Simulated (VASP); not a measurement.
Calculation: PBE GGA, VASP's PBE PAW potentials (set 64) (plane waves; VASP).

Input for VASP

### KPOINTS
```
Automatic mesh
0
Gamma
6 6 6
0 0 0
```

### POSCAR
```
TiSi2
5.926740
  0.0000000000   0.6947352170   0.7192655659
  0.4031744264   0.0000000000   0.7192655659
  0.4031744264   0.6947352170   0.0000000000
Ti Si
2 4
Cart
  0.4007013545   0.6943941020   0.7165863017
  0.6054579219   1.0468068777   1.0761680168
  0.4110117341   1.1566591049   0.7189311074
  0.4020370714   0.2235491192   0.7190447514
  0.1967172693   0.5741090360   0.3663924407
  0.2015339942   0.1255247590   0.3588387138
```

**INCAR**
```
# general
SYSTEM  = TiSi2
PREC    = Accurate
ENCUT   = 300
LREAL   = .False.
LASPH   = .True.   # aspherical one-centre terms

# electronic loop
EDIFF   = 1E-6
NELM    = 100
ALGO    = Normal   # blocked Davidson
LMAXMIX = 4   # l cut-off of mixed one-centre charges

# smearing
ISMEAR  = 0   # Gaussian
SIGMA   = 0.136   # width (eV)

# functional
GGA     = PE   # PBE

# ions
ISIF    = 2

# output
LWAVE   = .False.
LCHARG  = .False.
```

POTCAR, in this order: Ti_sv Si (PBE.64 set). Program: vasp_std.

What will the output report for the number of irreducible k-points (NKPTS), largest plane-wave count, number of space-group operations, FFT grid (NGX, NGY, NGZ)?

The number of irreducible k-points (NKPTS) comes out as 112. The largest plane-wave count is 1004. The number of space-group operations is 1 and the FFT grid (NGX, NGY, NGZ) comes out as 36 × 28 × 28.

The structure comes from a computed database's TiSi2 entry; how it stands against other phases isn't given here. The cell was not relaxed at this level, atoms are displaced from their ideal sites.
